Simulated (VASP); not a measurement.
Computed with r2SCAN meta-GGA, VASP's PBE PAW potentials (set 64) (plane waves; VASP).

A VASP calculation is set up with these files.

**KPOINTS_OPT**
```
k-points along high-symmetry lines
10
Line-mode
Reciprocal
  0.000000   0.000000   0.000000 ! GAMMA
  0.500000   0.000000   0.500000 ! X

  0.500000   0.000000   0.500000 ! X
  0.625000   0.250000   0.625000 ! U

  0.375000   0.375000   0.750000 ! K
  0.000000   0.000000   0.000000 ! GAMMA

  0.000000   0.000000   0.000000 ! GAMMA
  0.500000   0.500000   0.500000 ! L

  0.500000   0.500000   0.500000 ! L
  0.500000   0.250000   0.750000 ! W

  0.500000   0.250000   0.750000 ! W
  0.500000   0.000000   0.500000 ! X
```

**INCAR**
```
SYSTEM = Fe3Ge
PREC = Accurate; ENCUT = 400; LREAL = F
LASPH = T
EDIFF = 1E-7; NELM = 100; ALGO = Normal
LMAXMIX = 4; LMIXTAU = T
ISMEAR = -5
METAGGA = R2SCAN
ISPIN = 2
ISIF = 2
LWAVE = F; LCHARG = F; LORBIT = 11
NEDOS = 601
LEFG = T
```

### KPOINTS
```
Automatic mesh
0
Gamma
 10 10 10
```

### POSCAR
```
Fe3Ge
2.8692830
  0.0000000000   0.9999998689   0.9999998689
  0.9999998689   0.0000000000   0.9999998689
  0.9999998689   0.9999998689   0.0000000000
Fe Ge
3 1
direct
  0.5000000000   0.5000000000   0.5000000000
  0.2500000000   0.2500000000   0.2500000000
  0.7500000000   0.7500000000   0.7500000000
  0.0000000000   0.0000000000   0.0000000000
```

POTCAR, in this order: Fe Ge_d (PBE.64 set). Program: vasp_std. The INCAR's line for the spin-polarised start is left out here.

What VASP printed:

OSZICAR:
```
       N       E                     dE             d eps       ncg     rms          rms(c)
DAV:   1     0.258457966227E+03    0.25846E+03   -0.14559E+04  5308   0.271E+03
DAV:   2    -0.228939300948E+02   -0.28135E+03   -0.26897E+03  5076   0.526E+02
DAV:   3    -0.618959006259E+02   -0.39002E+02   -0.36661E+02  5153   0.166E+02
DAV:   4    -0.633658987248E+02   -0.14700E+01   -0.14592E+01  5819   0.387E+01
DAV:   5    -0.633935827025E+02   -0.27684E-01   -0.27660E-01  5725   0.500E+00    0.215E+01
DAV:   6    -0.584032320580E+02    0.49904E+01   -0.50328E+01  6121   0.933E+01    0.173E+01
DAV:   7    -0.570453892167E+02    0.13578E+01   -0.71790E+00  5889   0.467E+01    0.932E+00
DAV:   8    -0.572172944203E+02   -0.17191E+00   -0.19614E+00  6929   0.275E+01    0.725E+00
DAV:   9    -0.570669530918E+02    0.15034E+00   -0.49401E-01  6678   0.182E+01    0.300E+00
DAV:  10    -0.570537991182E+02    0.13154E-01   -0.11334E-01  6029   0.397E+00    0.104E+00
DAV:  11    -0.570534820764E+02    0.31704E-03   -0.26054E-02  7014   0.212E+00    0.316E-01
DAV:  12    -0.570537060650E+02   -0.22399E-03   -0.17629E-03  6033   0.475E-01    0.162E-01
DAV:  13    -0.570537209697E+02   -0.14905E-04   -0.22171E-04  5622   0.173E-01    0.620E-02
DAV:  14    -0.570536975871E+02    0.23383E-04   -0.22392E-05  6546   0.742E-02    0.334E-02
DAV:  15    -0.570536975350E+02    0.52079E-07   -0.60844E-06  6438   0.265E-02    0.112E-02
DAV:  16    -0.570537025630E+02   -0.50280E-05   -0.29181E-06  5627   0.221E-02    0.654E-03
DAV:  17    -0.570537019108E+02    0.65222E-06   -0.47677E-07  5766   0.147E-02    0.177E-03
DAV:  18    -0.570537017133E+02    0.19746E-06   -0.80012E-08  2835   0.399E-03    0.161E-03
DAV:  19    -0.570537020948E+02   -0.38151E-06   -0.50262E-08  2778   0.501E-03    0.452E-04
DAV:  20    -0.570537021359E+02   -0.41045E-07   -0.93707E-09  2727   0.102E-03
   1 F= -.57053702E+02 E0= -.57053702E+02  d E =0.000000E+00  mag=     7.0831
       N       E                     dE             ncg
       N       E                     dE             ncg
```

### OUTCAR
```
------------------------ aborting loop because EDIFF is reached ----------------------------------------
  FORCE on cell =-STRESS in cart. coord.  units (eV):
  Direction    XX          YY          ZZ          XY          YZ          ZX
  --------------------------------------------------------------------------------------
  Total        0.1010452      0.1010452      0.1010452     -0.0000000     -0.0000000      0.0000000
  in kB        3.4267023      3.4267023      3.4267023     -0.0000000     -0.0000000      0.0000000
  external PRESSURE =       3.4267023 kB  Pullay stress =       0.0000000 kB
  volume of cell :       47.24
      direct lattice vectors                 reciprocal lattice vectors
     0.000000000  2.869282624  2.869282624    -0.174259585  0.174259585  0.174259585
     2.869282624  0.000000000  2.869282624     0.174259585 -0.174259585  0.174259585
     2.869282624  2.869282624  0.000000000     0.174259585  0.174259585 -0.174259585
 POSITION                                       TOTAL-FORCE (eV/Angst)
 -----------------------------------------------------------------------------------
      2.86928      2.86928      2.86928        -0.000000     -0.000000     -0.000000
      1.43464      1.43464      1.43464        -0.000000     -0.000000     -0.000000
      4.30392      4.30392      4.30392         0.000000      0.000000      0.000000
      0.00000      0.00000      0.00000        -0.000000     -0.000000     -0.000000
 -----------------------------------------------------------------------------------
    total drift:                                0.000000     -0.000000      0.000000
  FREE ENERGIE OF THE ION-ELECTRON SYSTEM (eV)
  ---------------------------------------------------
  free  energy   TOTEN  =       -57.0537021359 eV

  energy  without entropy=      -57.0537021359  energy(sigma->0) =      -57.05370214

 total charge

# of ion       s       p       d       tot
------------------------------------------
    1        0.455   0.533   6.252   7.240
    2        0.427   0.553   6.340   7.320
    3        0.427   0.553   6.340   7.320
    4        1.046   1.345  10.127  12.518
--------------------------------------------------
tot          2.354   2.984  29.060  34.399

 magnetization (x)

# of ion       s       p       d       tot
------------------------------------------
    1       -0.014  -0.049   2.713   2.650
    2        0.007  -0.037   2.366   2.337
    3        0.007  -0.037   2.366   2.337
    4        0.008  -0.086  -0.020  -0.099
--------------------------------------------------
tot          0.008  -0.209   7.426   7.225

 Electric field gradients after diagonalization (V/A^2)
 (convention: |V_zz| > |V_xx| > |V_yy|)
----------------------------------------------------------------------
 ion       V_xx      V_yy      V_zz     asymmetry (V_yy - V_xx)/ V_zz
----------------------------------------------------------------------
   1       0.002     0.002    -0.003       0.000
   2       0.001     0.001    -0.003       0.000
   3       0.001     0.001    -0.003       0.000
   4       0.005     0.005    -0.011       0.000
```
(Selected blocks of OUTCAR.)

Every atom here sits on a site of cubic symmetry, where the electric field gradient is zero; the small values printed are numerical noise.

The run has a spin-polarised start. For a metal the tetrahedron method with Blöchl corrections gives inexact stress and forces.

The structure comes from a computed database's Fe3Ge entry (Fm-3m); how it stands against other phases isn't given here. It was relaxed first.
